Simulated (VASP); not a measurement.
# Al2BiAs (I-42d) in VASP: notebook

The runs below take Al2BiAs through single point, with PBE.

Everything below comes from runs of VASP 6.6.1. Logs are shortened: lines on timing, memory, paths and dates and some standing lists are left out, and cuts for length are marked.

**1. The cell of the first run**

Symmetry: I-42d, No. 122, tetragonal system. The conventional cell has a = 6.023 Å, b = 6.023 Å, c = 11.954 Å, α = 90.00°, β = 90.00°, γ = 90.00°. As (site symmetry -4) has 4 Al at 2.49 Å within 3.3 Å. Al (site symmetry 2) has 2 As at 2.49 Å and 2 Bi at 2.73 Å within 3.3 Å. Within 3.6 Å of Bi (site symmetry -4) lie 4 Al at 2.73 Å.

**2. Single point, PBE**

INCAR

```
SYSTEM = Al2BiAs
ALGO = Normal
EDIFF = 1E-7
ENCUT = 520
GGA = PE
ISIF = 2
ISMEAR = 0
LASPH = .True.
LCHARG = .False.
LREAL = .False.
LWAVE = .False.
NBANDS = 36
NELM = 80
PREC = Accurate
SIGMA = 0.01
```

KPOINTS

```
k-points
0
Gamma
  6 6 6
  0 0 0
```

POSCAR

```
Al2BiAs
1.0
   -3.0116652695      3.0116652695      5.9768395521
    3.0116652695     -3.0116652695      5.9768395521
    3.0116652695      3.0116652695     -5.9768395521
As Al Bi
2 4 2
Direct
    0.0000000000      0.0000000000      0.0000000000
    0.2500000000      0.7500000000      0.5000000000
    0.6250000000      0.6600965174      0.5350965174
    0.9100965174      0.3750000000      0.0350965174
    0.1250000000      0.0899034826      0.4649034826
    0.3399034826      0.8750000000     -0.0350965174
    0.5000000000      0.5000000000      0.0000000000
    0.7500000000      0.2500000000      0.5000000000
```

Potentials or basis: VASP PAW PBE potentials, release 64 (As, Al, Bi_d).

Started as:

```sh
$ cat potpaw_PBE.64/As/POTCAR potpaw_PBE.64/Al/POTCAR potpaw_PBE.64/Bi_d/POTCAR > POTCAR
$ mpirun -np 1 vasp_std > vasp.out
```

OUTCAR:

```text
SYSTEM = Al2BiAs
   EDIFF = 1E-7
   ENCUT = 520
   GGA = PE
   ISIF = 2
   ISMEAR = 0
   LASPH = .True.
   LREAL = .False.
   NELM = 80
   PREC = Accurate

 ion  position               nearest neighbor table
   1  0.000  0.000  0.000-   3 2.49   4 2.49   5 2.49   6 2.49
   2  0.250  0.750  0.500-   4 2.49   3 2.49   5 2.49   6 2.49
   3  0.625  0.660  0.535-   1 2.49   2 2.49   8 2.73   7 2.73
   4  0.910  0.375  0.035-   2 2.49   1 2.49   7 2.73   8 2.73
   5  0.125  0.090  0.465-   1 2.49   2 2.49   7 2.73   8 2.73
   6  0.340  0.875  0.965-   1 2.49   2 2.49   8 2.73   7 2.73
   7  0.500  0.500  0.000-   3 2.73   4 2.73   6 2.73   5 2.73
   8  0.750  0.250  0.500-   4 2.73   3 2.73   5 2.73   6 2.73

  LATTYP: Found a body centered tetragonal cell.
 ALAT       =     6.0233305390
 C/A-ratio  =     1.9845630298

  Lattice vectors:

 A1 = (  -3.0116652695,   3.0116652695,   5.9768395521)
 A2 = (   3.0116652695,  -3.0116652695,   5.9768395521)
 A3 = (   3.0116652695,   3.0116652695,  -5.9768395521)

Analysis of symmetry for initial positions (statically):
=====================================================================
 Subroutine PRICEL returns:
 Original cell was already a primitive cell.

 Routine SETGRP: Setting up the symmetry group for a
 body centered tetragonal supercell.

 Subroutine GETGRP returns: Found  8 space group operations
 (whereof  4 operations were pure point group operations)
 out of a pool of 16 trial point group operations.

The static configuration has the point symmetry S_4 .
 The point group associated with its full space group is D_2d.

Analysis of symmetry for dynamics (positions and initial velocities):
=====================================================================
 Subroutine PRICEL returns:
 Original cell was already a primitive cell.

 Routine SETGRP: Setting up the symmetry group for a
 body centered tetragonal supercell.

 Subroutine GETGRP returns: Found  8 space group operations
 (whereof  4 operations were pure point group operations)
 out of a pool of 16 trial point group operations.

The dynamic configuration has the point symmetry S_4 .
 The point group associated with its full space group is D_2d.

 Subroutine INISYM returns: Found  8 space group operations
 (whereof  4 operations are pure point group operations),
 and found     1 'primitive' translations
[... 104 lines left out ...]
   LASPH  =      T    aspherical Exc in radial PAW
   ENCUT  =  520.0 eV  38.22 Ry    6.18 a.u.  13.65 13.65 13.65*2*pi/ulx,y,z
   NELM   =     80;   NELMIN=  2; NELMDL= -5     # of ELM steps
   EDIFF  = 0.1E-06   stopping-criterion for ELM
   LREAL  =      F    real-space projection
   EDIFFG = 0.1E-05   stopping-criterion for IOM
   NSW    =      0    number of steps for IOM
   IBRION =     -1    ionic relax: 0-MD 1-quasi-New 2-CG
   NFREE  =      0    steps in history (QN), initial steepest desc. (CG)
   ISIF   =      2    stress and relaxation
   ISYM   =      2    0-nonsym 1-usesym 2-fastsym
   POTIM  = 0.5000    time-step for ionic-motion
   TEBEG  =    0.0;   TEEND  =   0.0 temperature during run
   PSTRESS=    0.0 pullay stress
   NELECT =      52.0000    total number of electrons
   NUPDOWN=      -1.0000    fix difference up-down
   EMIN   =  10.00;   EMAX   =-10.00  energy-range for DOS
   EFERMI =   0.00;   METHOD = LEGACY
   ISMEAR =     0;   SIGMA  =   0.01  broadening in eV -4-tet -1-fermi 0-gaus
   EFERMI_NEDOS =   21; number of points for ismear=-14 and -15
   IALGO  =     38    algorithm
   IMIX   =      4    mixing-type and parameters
     AMIX     =   0.40;   BMIX     =  1.00
     AMIX_MAG =   1.60;   BMIX_MAG =  1.00
  volume/ion in A,a.u.               =      27.11       182.92
  Fermi-wavevector in a.u.,A,eV,Ry     =   1.017094  1.922028 14.074948  1.034480
  Thomas-Fermi vector in A             =   2.150475
   LORBIT       =      0    0 simple, 1 ext, 2 COOP (PROOUT), +10 PAW based schemes
   GGA     = PE    functional components
   LHFCALC =     F    Hartree Fock is set to
   AEXX    =    0.0000 exact exchange contribution
   IVDW    =     0    specifies the selected vdW correction
   LEPSILON=     F    determine dielectric tensor
   LRPA    =     F    only Hartree local field effects (RPA)
 non-spin polarized calculation
 Gauss-broadening in eV      SIGMA  =   0.01
  energy-cutoff  :      520.00
  volume of cell :      216.84
 maximum number of plane-waves:      5864
 NGX is ok and might be reduce to    56
   NGX = 27   NGY = 27   NGZ = 27

 number of electron      51.9999999 magnetization

 Free energy of the ion-electron system (eV)
  ---------------------------------------------------
  ext. energy  EPLUGINS =         0.00000000
  ---------------------------------------------------
  free energy    TOTEN  =       -33.51598545 eV

  energy without entropy =      -33.51598545  energy(sigma->0) =      -33.51598545

 E-fermi :   4.5886     XC(G=0):  -8.8635

 val. band max:        4.4719180012   @ k =   0.0000   0.0000   0.0000
 cond. band min:       5.1087560744   @ k =   0.0000   0.0000   0.0000
 fundamental gap:      0.6368380732
 Fermi energy:         4.5885611985

 k-point     1 :       0.0000    0.0000    0.0000
  band No.  band energies     occupation
      1     -17.4295      2.00000
      2     -17.4221      2.00000
      3     -17.4215      2.00000
      4     -17.4215      2.00000
      5     -17.4058      2.00000
      6     -17.4058      2.00000
[... 925 lines left out ...]
     35       8.5225      0.00000
     36       9.1073      0.00000

 [... further k-points ...]
[... 5 lines left out ...]
  --------------------------------------------------------------------------------------
  -------------------------------------------------------------------------------------
  Total        2.1486917      2.1486917      2.1133390      0.0000000     -0.0000000      0.0000000
  in kB       15.8759494     15.8759494     15.6147401      0.0000000     -0.0000000      0.0000000
  external PRESSURE =      15.7888796 kB  Pullay stress =       0.0000000 kB

 VOLUME and BASIS-vectors are now :
 -----------------------------------------------------------------------------
  energy-cutoff  :      520.00
  volume of cell :      216.84
      direct lattice vectors                 reciprocal lattice vectors
    -3.011665269  3.011665269  5.976839552     0.000000000  0.166021106  0.083656253
     3.011665269 -3.011665269  5.976839552     0.166021106  0.000000000  0.083656253
     3.011665269  3.011665269 -5.976839552     0.166021106  0.166021106  0.000000000

 POSITION                                       TOTAL-FORCE (eV/Angst)
 -----------------------------------------------------------------------------------
      0.00000      0.00000      0.00000        -0.000000     -0.000000      0.000000
      3.01167      0.00000      2.98842        -0.000000     -0.000000     -0.000000
      1.71723      1.50583      4.48263         0.009958     -0.000000      0.000000
     -1.50583      1.71723      7.47105        -0.000000      0.009958      0.000000
      1.29443      1.50583     -1.49421        -0.009958     -0.000000      0.000000
      4.51750      1.29443      1.49421         0.000000     -0.009958      0.000000
      0.00000      0.00000      5.97684         0.000000     -0.000000      0.000000
      0.00000      3.01167      2.98842         0.000000     -0.000000     -0.000000
 -----------------------------------------------------------------------------------
    total drift:                               -0.000000     -0.000000     -0.000001

  FREE ENERGIE OF THE ION-ELECTRON SYSTEM (eV)
  ---------------------------------------------------
  free  energy   TOTEN  =       -33.5159854495 eV

  energy  without entropy=      -33.5159854495  energy(sigma->0) =      -33.51598545
```

stdout:

```text
POSCAR found type information on POSCAR AsAlBi
 POSCAR found :  3 types and       8 ions
 scaLAPACK will be used
 LDA part: xc-table for (Slater+PW92), standard interpolation
 POSCAR, INCAR and KPOINTS ok, starting setup
 FFT: planning ... GRIDC
 FFT: planning ... GRID_SOFT
 FFT: planning ... GRID
 WAVECAR not read
 entering main loop
```

It took 3.9 min on 1 thread of Intel Xeon 6975P-C (Granite Rapids), shared host; peak memory 0.56 GiB.

Results:

```yaml
Free_energy: -33.5160 eV
Pressure: 1.6 GPa
Largest_force: 0.010 eV/Å
Band_gap_on_the_k_mesh: 0.64 eV
```

Forces in eV/Å, atoms in the order of the input:
```
As   0.000  0.000  0.000
As   0.000  0.000  0.000
Al   0.010  0.000  0.000
Al   0.000  0.010  0.000
Al  -0.010  0.000  0.000
Al   0.000 -0.010  0.000
Bi   0.000  0.000  0.000
Bi   0.000  0.000  0.000
```

Levels at points of the mesh, in eV from the valence-band top:
```
           k point  band 24  band 25  band 26  band 27  band 28  band 29
(0.00, 0.00, 0.00)    -0.11    -0.11     0.00     0.64     1.02     1.65
(0.50, 0.00, 0.00)    -1.64    -1.41    -0.59     2.72     2.79     2.93
(0.50, 0.50, 0.00)    -0.95    -0.57    -0.57     1.14     1.14     2.56
(0.50, 0.50, 0.50)    -1.47    -1.17    -1.17     1.05     1.05     1.74
```

Caveat: spin-orbit coupling is left out, which moves the levels of the heavy elements.

**3. Single point, PBE**

This run uses another cell than the first one, of 27.89 Å³/atom.

INCAR

```
SYSTEM = Al2BiAs
ALGO     = Normal         ! electronic algorithm
EDIFF    = 1E-7           ! SCF threshold, eV
ENCUT    = 520            ! plane-wave cutoff, eV
GGA      = PE             ! functional
ISIF     = 2              ! what is computed and relaxed
ISMEAR   = 0              ! smearing method
LASPH    = .TRUE.         ! aspherical terms in the spheres
LCHARG   = .FALSE.        ! write CHGCAR
LREAL    = .FALSE.        ! projectors in reciprocal space
LWAVE    = .FALSE.        ! write WAVECAR
NBANDS   = 36             ! bands
NELM     = 80             ! most SCF steps
PREC     = Accurate       ! precision mode
SIGMA    = 0.01           ! smearing width, eV
```

KPOINTS

```
k-points
0
G
  6 6 6
  0 0 0
```

POSCAR

```
Al2BiAs
1.0
   -3.0411283553      3.0411283553      6.0318214432
    3.0411283553     -3.0411283553      6.0318214432
    3.0411283553      3.0411283553     -6.0318214432
As Al Bi
2 4 2
Direct
    0.0000000000      0.0000000000      0.0000000000
    0.2500000000      0.7500000000      0.5000000000
    0.6250000000      0.6604459024      0.5354459024
    0.9104459024      0.3750000000      0.0354459024
    0.1250000000      0.0895540976      0.4645540976
    0.3395540976      0.8750000000     -0.0354459024
    0.5000000000      0.5000000000      0.0000000000
    0.7500000000      0.2500000000      0.5000000000
```

Potentials or basis: VASP PAW PBE potentials, release 64 (As, Al, Bi_d).

Started as:

```sh
$ cat potpaw_PBE.64/As/POTCAR potpaw_PBE.64/Al/POTCAR potpaw_PBE.64/Bi_d/POTCAR > POTCAR
$ mpirun -np 1 vasp_std > vasp.out
```

OUTCAR:

```text
SYSTEM = Al2BiAs
   EDIFF = 1E-7
   ENCUT = 520
   GGA = PE
   ISIF = 2
   ISMEAR = 0
   LASPH = .TRUE.
   LREAL = .FALSE.
   NELM = 80
   PREC = Accurate

 ion  position               nearest neighbor table
   1  0.000  0.000  0.000-   3 2.51   6 2.51   5 2.51   4 2.51
   2  0.250  0.750  0.500-   4 2.51   5 2.51   3 2.51   6 2.51
   3  0.625  0.660  0.535-   1 2.51   2 2.51   8 2.76   7 2.76
   4  0.910  0.375  0.035-   2 2.51   1 2.51   7 2.76   8 2.76
   5  0.125  0.090  0.465-   2 2.51   1 2.51   7 2.76   8 2.76
   6  0.340  0.875  0.965-   1 2.51   2 2.51   8 2.76   7 2.76
   7  0.500  0.500  0.000-   3 2.76   4 2.76   6 2.76   5 2.76
   8  0.750  0.250  0.500-   4 2.76   3 2.76   5 2.76   6 2.76

  LATTYP: Found a body centered tetragonal cell.
 ALAT       =     6.0822567106
 C/A-ratio  =     1.9834156071

  Lattice vectors:

 A1 = (  -3.0411283553,   3.0411283553,   6.0318214432)
 A2 = (   3.0411283553,  -3.0411283553,   6.0318214432)
 A3 = (   3.0411283553,   3.0411283553,  -6.0318214432)

Analysis of symmetry for initial positions (statically):
[... 187 lines left out ...]
 E-fermi :   4.3567     XC(G=0):  -8.7496

 val. band max:        4.2243419488   @ k =   0.0000   0.0000   0.0000
 cond. band min:       4.6570840612   @ k =   0.0000   0.0000   0.0000
 fundamental gap:      0.4327421124
 Fermi energy:         4.3567108869

 k-point     1 :       0.0000    0.0000    0.0000
  band No.  band energies     occupation
      1     -17.6597      2.00000
      2     -17.6531      2.00000
      3     -17.6524      2.00000
      4     -17.6524      2.00000
      5     -17.6383      2.00000
      6     -17.6383      2.00000
[... 925 lines left out ...]
     35       8.2173      0.00000
     36       8.7736      0.00000

 [... further k-points ...]
[... 5 lines left out ...]
  --------------------------------------------------------------------------------------
  -------------------------------------------------------------------------------------
  Total        0.0128776      0.0128776      0.0184342      0.0000000      0.0000000      0.0000000
  in kB        0.0924632      0.0924632      0.1323603      0.0000000      0.0000000      0.0000000
  external PRESSURE =       0.1057622 kB  Pullay stress =       0.0000000 kB

 VOLUME and BASIS-vectors are now :
 -----------------------------------------------------------------------------
  energy-cutoff  :      520.00
  volume of cell :      223.14
      direct lattice vectors                 reciprocal lattice vectors
    -3.041128355  3.041128355  6.031821443     0.000000000  0.164412659  0.082893700
     3.041128355 -3.041128355  6.031821443     0.164412659  0.000000000  0.082893700
     3.041128355  3.041128355 -6.031821443     0.164412659  0.164412659  0.000000000

 POSITION                                       TOTAL-FORCE (eV/Angst)
 -----------------------------------------------------------------------------------
      0.00000      0.00000      0.00000        -0.000000      0.000000      0.000000
      3.04113     -0.00000      3.01591        -0.000000      0.000000     -0.000000
      1.73616      1.52056      4.52387        -0.014345      0.000000     -0.000000
     -1.52056      1.73616      7.53978        -0.000000     -0.014345     -0.000000
      1.30497      1.52056     -1.50796         0.014345      0.000000      0.000000
      4.56169      1.30497      1.50796        -0.000000      0.014345      0.000000
      0.00000      0.00000      6.03182        -0.000000      0.000000      0.000000
     -0.00000      3.04113      3.01591        -0.000000      0.000000     -0.000000
 -----------------------------------------------------------------------------------
    total drift:                               -0.000001     -0.000001     -0.000001

  FREE ENERGIE OF THE ION-ELECTRON SYSTEM (eV)
  ---------------------------------------------------
  free  energy   TOTEN  =       -33.5473907990 eV

  energy  without entropy=      -33.5473907990  energy(sigma->0) =      -33.54739080
```

stdout:

```text
POSCAR found type information on POSCAR AsAlBi
 POSCAR found :  3 types and       8 ions
 scaLAPACK will be used
 LDA part: xc-table for (Slater+PW92), standard interpolation
 POSCAR, INCAR and KPOINTS ok, starting setup
 FFT: planning ... GRIDC
 FFT: planning ... GRID_SOFT
 FFT: planning ... GRID
 WAVECAR not read
 entering main loop
```

Run time: 4.4 min. Hardware: 1 thread of Intel Xeon 6975P-C (Granite Rapids), shared host; peak memory 0.57 GiB.

Results:

```
Free energy            : -33.5474 eV
Pressure               : 0.0 GPa
Largest force          : 0.014 eV/Å
Band gap on the k mesh : 0.43 eV
```

Forces on the atoms (eV/Å):
```
As   0.000  0.000  0.000
As   0.000  0.000  0.000
Al  -0.014  0.000  0.000
Al   0.000 -0.014  0.000
Al   0.014  0.000  0.000
Al   0.000  0.014  0.000
Bi   0.000  0.000  0.000
Bi   0.000  0.000  0.000
```

Caveat: spin-orbit coupling is left out, which moves the levels of the heavy elements.
